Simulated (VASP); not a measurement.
# From one sheet to two: GeS monolayer, part 6 of 7

What are the lattice, gap and band positions of GeS monolayer, and what does a second sheet change?

VASP 6.6.1, plane waves and PAW; the level of theory is named at each step.

So far. Step 15 (A rigid stacking): Energy at zero smearing: -25.72067 eV.

## Step 16: Relaxing the bilayer

Level of this step: optB86b-vdW; plane waves and PAW (Ge, S) (VASP).

The lowest stacking relaxes at the monolayer's lattice.

INCAR

```
SYSTEM = GeS
PREC = Normal
ENCUT = 350
EDIFF = 1E-07
NELM = 120
ISMEAR = 0
SIGMA = 0.03
LREAL = .FALSE.
ALGO = Fast
GGA = MK
AGGAC = 0
LUSE_VDW = .TRUE.
PARAM1 = 0.1234
PARAM2 = 1
LASPH = .TRUE.
NBANDS = 28
LORBIT = 11
LWAVE = .FALSE.
LCHARG = .FALSE.
KPAR = 4
IBRION = 2
NSW = 70
ISIF = 2
EDIFFG = -0.004
POTIM = 0.8
MAXMIX = 40
IDIPOL = 3
LDIPOL = .TRUE.
DIPOL = 0.5 0.5 0.5
```

POSCAR

```
GeS
1.0
    4.2098792637      0.0000000000      0.0000000000
    0.0000000000      3.7312566878      0.0000000000
    0.0000000000      0.0000000000     25.2399176664
Ge S
4 4
Direct
    0.1124215700      0.0000000000      0.4385893400
    0.6124215700      0.5000000000      0.3367681300
    0.3875784300      0.0000000000      0.6632318700
    0.8875784300      0.5000000000      0.5614106600
    0.5075784300      0.5000000000      0.4309693600
    0.0075784300      0.0000000000      0.3443881200
    0.9924215700      0.5000000000      0.6556118800
    0.4924215700      0.0000000000      0.5690306400
```

KPOINTS

```
Automatic mesh
0
Gamma
7 8 1
0 0 0
```

Potentials, in the order of the species: Ge and S (PBE family, release 64).

Launch:

```console
$ mpirun -np 4 vasp_std
```

Log:

```text
[... set-up lines as in an earlier step ...]
 entering main loop
       N       E                     dE             d eps       ncg     rms          rms(c)
[... 5 cycles as in an earlier step ...]
RMM:   6    -0.258528044945E+02    0.94260E+00   -0.20532E+00  1120   0.467E+00    0.775E+00
RMM:   7    -0.259091044773E+02   -0.56300E-01   -0.14026E+00  1120   0.385E+00    0.206E+00
RMM:   8    -0.258489849413E+02    0.60120E-01   -0.27894E-01  1120   0.209E+00    0.365E-01
RMM:   9    -0.258461375277E+02    0.28474E-02   -0.19545E-02  1152   0.691E-01    0.125E-01
RMM:  10    -0.258450863390E+02    0.10512E-02   -0.86812E-03  1311   0.335E-01    0.613E-02
RMM:  11    -0.258440050771E+02    0.10813E-02   -0.17535E-03  1175   0.152E-01    0.420E-02
RMM:  12    -0.258434558012E+02    0.54928E-03   -0.75381E-04  1238   0.923E-02    0.165E-02
RMM:  13    -0.258430713190E+02    0.38448E-03   -0.18983E-04  1198   0.587E-02    0.981E-03
RMM:  14    -0.258429778692E+02    0.93450E-04   -0.10178E-04  1144   0.463E-02    0.103E-02
RMM:  15    -0.258430271676E+02   -0.49298E-04   -0.71672E-05  1131   0.333E-02    0.605E-03
RMM:  16    -0.258430499138E+02   -0.22746E-04   -0.43064E-05  1180   0.171E-02    0.295E-03
RMM:  17    -0.258430721875E+02   -0.22274E-04   -0.39928E-05  1148   0.146E-02    0.135E-03
RMM:  18    -0.258430945449E+02   -0.22357E-04   -0.37770E-06  1017   0.579E-03    0.143E-03
RMM:  19    -0.258431498738E+02   -0.55329E-04   -0.12446E-05  1092   0.850E-03    0.111E-03
RMM:  20    -0.258431550540E+02   -0.51801E-05   -0.17741E-06   953   0.317E-03    0.694E-04
RMM:  21    -0.258431706124E+02   -0.15558E-04   -0.41694E-06  1011   0.487E-03    0.646E-04
RMM:  22    -0.258431733474E+02   -0.27350E-05   -0.51000E-07   902   0.221E-03    0.291E-04
RMM:  23    -0.258431743511E+02   -0.10037E-05   -0.12277E-07   742   0.112E-03    0.109E-04
RMM:  24    -0.258431761146E+02   -0.17635E-05   -0.37574E-07   786   0.141E-03    0.340E-05
RMM:  25    -0.258431762088E+02   -0.94194E-07   -0.26405E-08   502   0.552E-04
   1 F= -.25843176E+02 E0= -.25843176E+02  d E =-.258432E+02
 curvature:   0.00 expect dE= 0.000E+00 dE for cont linesearch  0.000E+00
 trial: gam= 0.00000 g(F)=  0.116E-01 g(S)=  0.000E+00 ort = 0.000E+00 (trialstep = 0.100E+01)
 search vector abs. value=  0.116E-01
 bond charge predicted
       N       E                     dE             d eps       ncg     rms          rms(c)
DAV:   1    -0.258485245830E+02   -0.53485E-02   -0.46237E-01  1224   0.279E+00    0.407E-01
RMM:   2    -0.258507832204E+02   -0.22586E-02   -0.26590E-02  1120   0.800E-01    0.233E-01
RMM:   3    -0.258507517420E+02    0.31478E-04   -0.95991E-03  1128   0.410E-01    0.616E-02
RMM:   4    -0.258509155057E+02   -0.16376E-03   -0.25991E-03  1176   0.223E-01    0.397E-02
RMM:   5    -0.258510056325E+02   -0.90127E-04   -0.42668E-04  1150   0.111E-01    0.249E-02
RMM:   6    -0.258510475108E+02   -0.41878E-04   -0.17361E-04  1278   0.586E-02    0.255E-02
RMM:   7    -0.258510265754E+02    0.20935E-04   -0.39625E-05  1317   0.262E-02    0.153E-02
RMM:   8    -0.258510485595E+02   -0.21984E-04   -0.35441E-05  1120   0.218E-02    0.102E-02
RMM:   9    -0.258510549181E+02   -0.63585E-05   -0.73771E-06  1141   0.110E-02    0.433E-03
RMM:  10    -0.258510552445E+02   -0.32638E-06   -0.14497E-06  1072   0.496E-03    0.222E-03
RMM:  11    -0.258510563879E+02   -0.11435E-05   -0.38247E-07   868   0.270E-03    0.111E-03
RMM:  12    -0.258510561649E+02    0.22301E-06   -0.15089E-07   761   0.161E-03    0.667E-04
RMM:  13    -0.258510565545E+02   -0.38955E-06   -0.57136E-08   723   0.108E-03    0.440E-04
RMM:  14    -0.258510567797E+02   -0.22527E-06   -0.51726E-08   700   0.804E-04    0.107E-04
RMM:  15    -0.258510567933E+02   -0.13569E-07   -0.10031E-08   486   0.438E-04
   2 F= -.25851057E+02 E0= -.25851057E+02  d E =-.788058E-02
[... from here on, the cycles between the ionic steps are left out ...]
   3 F= -.25852421E+02 E0= -.25852421E+02  d E =-.924432E-02
   4 F= -.25856660E+02 E0= -.25856660E+02  d E =-.423933E-02
   5 F= -.25865167E+02 E0= -.25865167E+02  d E =-.127468E-01
   6 F= -.25863554E+02 E0= -.25863554E+02  d E =-.111330E-01
   7 F= -.25867579E+02 E0= -.25867579E+02  d E =-.151581E-01
   8 F= -.25869111E+02 E0= -.25869111E+02  d E =-.153206E-02
   9 F= -.25873576E+02 E0= -.25873576E+02  d E =-.599710E-02
  10 F= -.25881858E+02 E0= -.25881858E+02  d E =-.142797E-01
  11 F= -.25895537E+02 E0= -.25895537E+02  d E =-.279582E-01
  12 F= -.25909764E+02 E0= -.25909764E+02  d E =-.421854E-01
  13 F= -.25910084E+02 E0= -.25910084E+02  d E =-.425052E-01
  14 F= -.25914140E+02 E0= -.25914140E+02  d E =-.405630E-02
  15 F= -.25915968E+02 E0= -.25915968E+02  d E =-.588460E-02
  16 F= -.25916966E+02 E0= -.25916966E+02  d E =-.997358E-03
  17 F= -.25917331E+02 E0= -.25917331E+02  d E =-.136241E-02
  18 F= -.25917357E+02 E0= -.25917357E+02  d E =-.138848E-02
  19 F= -.25918144E+02 E0= -.25918144E+02  d E =-.787493E-03
  20 F= -.25918776E+02 E0= -.25918776E+02  d E =-.141919E-02
  21 F= -.25918851E+02 E0= -.25918851E+02  d E =-.749473E-04
  22 F= -.25918867E+02 E0= -.25918867E+02  d E =-.904535E-04
  23 F= -.25918913E+02 E0= -.25918913E+02  d E =-.461670E-04
  24 F= -.25918951E+02 E0= -.25918951E+02  d E =-.847181E-04
  25 F= -.25918964E+02 E0= -.25918964E+02  d E =-.126667E-04
  26 F= -.25918964E+02 E0= -.25918964E+02  d E =-.124247E-04
  27 F= -.25918971E+02 E0= -.25918971E+02  d E =-.731080E-05
  28 F= -.25918990E+02 E0= -.25918990E+02  d E =-.264128E-04
  29 F= -.25919012E+02 E0= -.25919012E+02  d E =-.483615E-04
  30 F= -.25919042E+02 E0= -.25919042E+02  d E =-.302935E-04
  31 F= -.25919047E+02 E0= -.25919047E+02  d E =-.344851E-04
  32 F= -.25919047E+02 E0= -.25919047E+02  d E =-.352464E-04
  33 F= -.25919056E+02 E0= -.25919056E+02  d E =-.849476E-05
  34 F= -.25919056E+02 E0= -.25919056E+02  d E =-.890298E-05
  35 F= -.25919056E+02 E0= -.25919056E+02  d E =-.915212E-05
 curvature:  -2.07 expect dE=-0.155E-04 dE for cont linesearch -0.138E-06
 trial: gam= 0.49835 g(F)=  0.749E-05 g(S)=  0.000E+00 ort = 0.149E-05 (trialstep = 0.124E+01)
 search vector abs. value=  0.173E-04
 bond charge predicted
       N       E                     dE             d eps       ncg     rms          rms(c)
DAV:   1    -0.259190575056E+02   -0.11008E-05   -0.12353E-03  1144   0.148E-01    0.175E-02
RMM:   2    -0.259190597748E+02   -0.22691E-05   -0.74076E-05  1120   0.428E-02    0.907E-03
RMM:   3    -0.259190626820E+02   -0.29072E-05   -0.10931E-05  1144   0.187E-02    0.842E-03
RMM:   4    -0.259190593673E+02    0.33147E-05   -0.24126E-06  1166   0.855E-03    0.568E-03
RMM:   5    -0.259190609050E+02   -0.15377E-05   -0.93409E-07  1094   0.461E-03    0.224E-03
RMM:   6    -0.259190625495E+02   -0.16446E-05   -0.30814E-07   814   0.245E-03    0.207E-03
RMM:   7    -0.259190629535E+02   -0.40392E-06   -0.11080E-07   742   0.128E-03    0.152E-03
RMM:   8    -0.259190634593E+02   -0.50587E-06   -0.72694E-08   728   0.970E-04    0.817E-04
RMM:   9    -0.259190638021E+02   -0.34276E-06   -0.37946E-08   618   0.655E-04    0.845E-04
RMM:  10    -0.259190641123E+02   -0.31023E-06   -0.40678E-08   563   0.632E-04    0.777E-04
RMM:  11    -0.259190642544E+02   -0.14207E-06   -0.28216E-08   490   0.530E-04    0.458E-04
RMM:  12    -0.259190642682E+02   -0.13796E-07   -0.99313E-09   468   0.441E-04
  36 F= -.25919064E+02 E0= -.25919064E+02  d E =-.780047E-05
 trial-energy change:   -0.000008  1 .order   -0.000008   -0.000010   -0.000005
 step:   2.6303(harm=  2.6303)  dis= 0.00143  next Energy=   -25.919067 (dE=-0.108E-04)
 reached required accuracy - stopping structural energy minimisation
```

The job ended after 23 min (4 MPI ranks of AMD EPYC 9R45, shared host; peak memory 2.1 GiB).

From OUTCAR (step 16):

```text
   NELECT =      40.0000    total number of electrons

 E-fermi :  -1.0646

 k-point     1 :       0.0000    0.0000    0.0000
  band No.  band energies     occupation
    ...
     16      -3.0692      2.00000
     17      -2.8344      2.00000
     18      -2.8147      2.00000
     19      -1.6113      2.00000
     20      -1.3151      2.00000
     21       0.1419      0.00000
     22       1.3906      0.00000
     23       1.7173      0.00000
     24       1.7568      0.00000
     25       2.2966      0.00000
    ...

Total vdW correction in eV:      6.2040436

  Total        0.0408916     -0.1660630     -0.0382547      0.0000000      0.0000000      0.0339237
  in kB        0.1652465     -0.6710746     -0.1545905      0.0000000      0.0000000      0.1370887
  external PRESSURE =      -0.2201395 kB  Pullay stress =       0.0000000 kB

 POSITION                                       TOTAL-FORCE (eV/Angst)
 -----------------------------------------------------------------------------------
      0.47865      0.00000     11.31630        -0.002444      0.000000      0.000620
      2.57231      1.86563      8.68427         0.000088      0.000000      0.000673
      1.63757      0.00000     16.55565        -0.000088      0.000000     -0.000673
      3.73123      1.86563     13.92362         0.002444      0.000000     -0.000620
      2.12116      1.86563     11.07403         0.000195      0.000000     -0.002224
      0.01090      0.00000      8.91005        -0.002735      0.000000     -0.000784
      4.19897      1.86563     16.32986         0.002735      0.000000      0.000784
      2.08872      0.00000     14.16589        -0.000195      0.000000      0.002224
 -----------------------------------------------------------------------------------
    total drift:                                0.000000     -0.000000      0.000007

  FREE ENERGIE OF THE ION-ELECTRON SYSTEM (eV)
  ---------------------------------------------------
  free  energy   TOTEN  =       -25.9190642682 eV

  energy  without entropy=      -25.9190642682  energy(sigma->0) =      -25.91906427

Total vdW correction in eV:      6.2040449

 vacuum level on the upper side and lower side of the slab         3.201         3.200

[... 9 parts as in an earlier step ...]

[... 10 further parts left out ...]
```

Relaxation path (22 of 36):

| step | energy less that of the first step (eV) | largest force (eV/Å) |
| --- | --- | --- |
| 1 | 0.0000 | 0.2323 |
| 3 | -0.0092 | 0.1390 |
| 4 | -0.0135 | 0.1176 |
| 6 | -0.0204 | 0.3952 |
| 8 | -0.0259 | 0.2814 |
| 9 | -0.0304 | 0.2702 |
| 11 | -0.0524 | 0.2039 |
| 13 | -0.0669 | 0.1275 |
| 14 | -0.0710 | 0.0848 |
| 16 | -0.0738 | 0.0436 |
| 18 | -0.0742 | 0.0577 |
| 19 | -0.0750 | 0.0411 |
| 21 | -0.0757 | 0.0106 |
| 23 | -0.0757 | 0.0080 |
| 24 | -0.0758 | 0.0056 |
| 26 | -0.0758 | 0.0084 |
| 28 | -0.0758 | 0.0087 |
| 29 | -0.0758 | 0.0118 |
| 31 | -0.0759 | 0.0065 |
| 33 | -0.0759 | 0.0041 |
| 34 | -0.0759 | 0.0051 |
| 36 | -0.0759 | 0.0028 |

The atoms that moved most (Å):

| atom | dx | dy | dz | length |
| --- | --- | --- | --- | --- |
| Ge1 | 0.005 | 0.000 | 0.246 | 0.246 |
| Ge4 | -0.005 | 0.000 | -0.246 | 0.246 |
| S7 | 0.021 | 0.000 | -0.218 | 0.219 |
| S6 | -0.021 | 0.000 | 0.218 | 0.219 |
| S8 | 0.016 | 0.000 | -0.196 | 0.197 |
| S5 | -0.016 | 0.000 | 0.196 | 0.197 |
| Ge2 | -0.006 | 0.000 | 0.184 | 0.184 |
| Ge3 | 0.006 | 0.000 | -0.184 | 0.184 |

The relaxed structure:

```xyz
8
Lattice="4.2099 0.0000 0.0000 0.0000 3.7313 0.0000 0.0000 0.0000 25.2399" Properties=species:S:1:pos:R:3
Ge    0.4787    0.0000   11.3163
Ge    2.5723    1.8656    8.6843
Ge    1.6376    0.0000   16.5557
Ge    3.7312    1.8656   13.9236
S     2.1212    1.8656   11.0740
S     0.0109    0.0000    8.9101
S     4.1990    1.8656   16.3299
S     2.0887    0.0000   14.1659
```

Numbers from this step:

```
electronic cycles              : 425
free energy (TOTEN)            : -25.92 eV
Fermi energy                   : -1.065 eV
gap on the k-mesh              : 1.361 eV
least direct gap on the k-mesh : 1.457 eV
```

The run ended after 36 ionic steps, 0.076 eV below its first step, once the forces on the free atoms met EDIFFG = -0.004.

(Part 6 of 7 ends here.)

[Lines on the potential files, build, host, timing and source positions are cut from VASP's logs without a mark.]

[Logs are printed without paths, hosts, clocks, repeated set-up lines and the standing remarks that a program may print on its own settings, such as how far it seeks lower states.]

[Hosts, paths, dates, database ids (printed as entryN), source tags and the programs' standing remarks are cut or masked in the printed files.]

[Runs that stopped without an error message from VASP are left out.]

[In band tables of VASP the shares of atoms and orbitals are scaled to a sum of 1 inside the atoms' spheres.]
